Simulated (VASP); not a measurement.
Wanted: the native input for a VASP 6.6.1 run.

* Task: single point
* Functional: PBE
* Dispersion: D3(BJ)
* Potentials or basis: VASP PAW PBE potentials, release 64 (Ni, C)
* Cutoff: 520 eV
* k mesh: 12 × 12 × 1
* Occupations: fermi-dirac, width 0.05 eV
* Spin: collinear spin, ferromagnetic start
* Starting moments: [1.0, 1.0, 1.0, 1.0, 1.0, 0.0, 0.0] μB
* Further INCAR settings: ALGO = Fast; EDIFF = 1e-07; NBANDS = 42

The structure of Ni5C2 lies in POSCAR:

```
Ni5C2
1.0
    2.4920000000      0.0000000000      0.0000000000
   -1.2460000000      2.1581353062      0.0000000000
    0.0000000000      0.0000000000     23.2560000000
Ni C
5 2
Direct
    0.0000000000      0.0000000000      0.2794977640
    0.3333333333      0.6666666667      0.3669590643
    0.6666666667      0.3333333333      0.4544203646
    0.0000000000      0.0000000000      0.5418816649
    0.3333333333      0.6666666667      0.6293429653
    0.3333333333      0.6666666667      0.7205022360
    0.6666666667      0.3333333333      0.7205022360
```

The cell was built by a generator and needn't be a form met in nature.

These files were run (other wordings do the same):

INCAR

```
SYSTEM = Ni5C2
PREC = Accurate
ENCUT = 520
EDIFF = 1E-7
ISMEAR = -1
SIGMA = 0.05
LREAL = .FALSE.
LASPH = .TRUE.
NELM = 120
ALGO = Fast
ISIF = 2
LWAVE = .FALSE.
LCHARG = .FALSE.
ISPIN = 2
MAGMOM = 1 1 1 1 1 0 0
LORBIT = 11
LMAXMIX = 4
GGA = PE
IVDW = 12
NBANDS = 42
```

KPOINTS

```
Automatic mesh
0
G
  12 12 1
  0 0 0
```

Potentials or basis: VASP PAW PBE potentials, release 64 (Ni, C).

The run is started by

```bash
$ cat potpaw_PBE.64/Ni/POTCAR potpaw_PBE.64/C/POTCAR > POTCAR
$ mpirun -np 1 vasp_std > vasp.out
```

Results of the run:

```
Largest force                                         : 0.255 eV/Å
Band gap on the k mesh                                : none (metal or under the smearing width)
Net moment                                            : 3.24 μB per cell
Site moments                                          : Ni +0.70, +0.71, +0.67, +0.65, +0.55; C -0.02, +0.03 μB
Valence electrons inside the program's atomic spheres : Ni 9.17, 9.29, 9.30, 9.32; C 2.64, 2.60
Dispersion energy per atom                            : -0.318 eV
```

Wall time 20 min on 1 thread of AMD EPYC 7R43 64-Core Processor (Zen 3), with other jobs on the host, peak memory 0.37 GiB.
